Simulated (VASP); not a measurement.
VASP runs on Al (fcc) share one base input (PBE GGA, plane waves, VASP's PBE PAW potentials (set 64)) and change the settings named in each case.

### POSCAR
```
Al
1.0
  0.0000000000   2.0101560000   2.0535940000
  2.0464340000   0.0000000000   2.0535940000
  2.0464340000   2.0101560000   0.0000000000
Al
1
Cart
  0.0000000000   0.0000000000   0.0000000000
```

File KPOINTS:
```
Automatic mesh
0
Gamma
14 14 14
0 0 0
```

### INCAR
```
# general
SYSTEM = Al
PREC   = Accurate
ENCUT  = 400
LREAL  = F
LASPH  = T   # aspherical one-centre terms

# electronic loop
EDIFF  = 1E-6
NELM   = 100
ALGO   = Normal   # blocked Davidson

# smearing
ISMEAR = 1   # Methfessel-Paxton
SIGMA  = 0.1

# functional
GGA    = PE   # PBE

# ions
ISIF   = 2   # forces and stress, cell fixed

# output
LWAVE  = F
LCHARG = F
```

POTCAR, in this order: Al (PBE.64 set). Program: vasp_std.

```csv
change,E(σ→0) (eV/atom),pressure (GPa),electronic steps
base run,-3.7342,-1.98,10
NBANDS = 2,[?],[?],10
NBANDS = 3,-3.7342,-1.98,10
NBANDS = 9,-3.7342,-1.98,10
NBANDS = 10,-3.7342,-1.98,10
```

Task: Complete the blanks.

Result: 
- NBANDS = 2, E(σ→0) (eV/atom): -3.7282
- NBANDS = 2, pressure (GPa): -2.45

Two bands are too few for this metal: the highest one is occupied at some k-points, and VASP warns of it. The shifts in energy and pressure are artefacts of the missing bands.

Left out are runs that ran out of time, are held back, or changed the cell or the kind of run, fixed moments of cells without a moment, rows past the twelfth, gaps on odd meshes, pressures of charged cells and columns that move by less than the noise.

The compound is Al in the fcc structure. The cell was not relaxed at this level, it is distorted from the ideal structure.
